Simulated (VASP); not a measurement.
OSZICAR of a VASP run on CsBr (CsCl type):

File OSZICAR:
```
       N       E                     dE             d eps       ncg     rms          rms(c)
DAV:   1     0.103307972631E+03    0.10331E+03   -0.66779E+03   480   0.113E+03
DAV:   2     0.518330564835E+01   -0.98125E+02   -0.92580E+02   748   0.180E+02
DAV:   3    -0.188683534165E+01   -0.70701E+01   -0.70458E+01   604   0.560E+01
DAV:   4    -0.195717727588E+01   -0.70342E-01   -0.70324E-01   544   0.651E+00
DAV:   5    -0.195770178404E+01   -0.52451E-03   -0.52442E-03   604   0.568E-01    0.175E+00
DAV:   6    -0.173412594645E+01    0.22358E+00   -0.34578E-01   556   0.308E+00    0.103E+00
DAV:   7    -0.169837749936E+01    0.35748E-01   -0.17203E-01   580   0.223E+00    0.538E-01
DAV:   8    -0.170060065859E+01   -0.22232E-02   -0.11807E-02   560   0.795E-01    0.890E-02
DAV:   9    -0.170096692845E+01   -0.36627E-03   -0.16782E-03   600   0.279E-01    0.701E-02
DAV:  10    -0.170104625914E+01   -0.79331E-04   -0.12458E-04   564   0.971E-02    0.128E-02
DAV:  11    -0.170105463096E+01   -0.83718E-05   -0.24948E-05   584   0.372E-02    0.395E-03
DAV:  12    -0.170105502124E+01   -0.39027E-06   -0.43325E-06   560   0.144E-02    0.927E-04
DAV:  13    -0.170105503042E+01   -0.91802E-08   -0.10522E-07   444   0.278E-03
   1 F= -.17010550E+01 E0= -.17010550E+01  d E =0.000000E+00
```

Which electronic solver shows in the log?

It is blocked Davidson (ALGO = Normal, or the opening steps of other solvers). The INCAR had ALGO = Normal.

Can the final energy be trusted as converged?

Self-consistency was reached. It stopped with EDIFF = 1E-7, NELM = 100 (optB86b-vdW, plane waves, VASP's PBE PAW potentials (set 64)).

The compound is CsBr in the CsCl type structure. It was relaxed first.
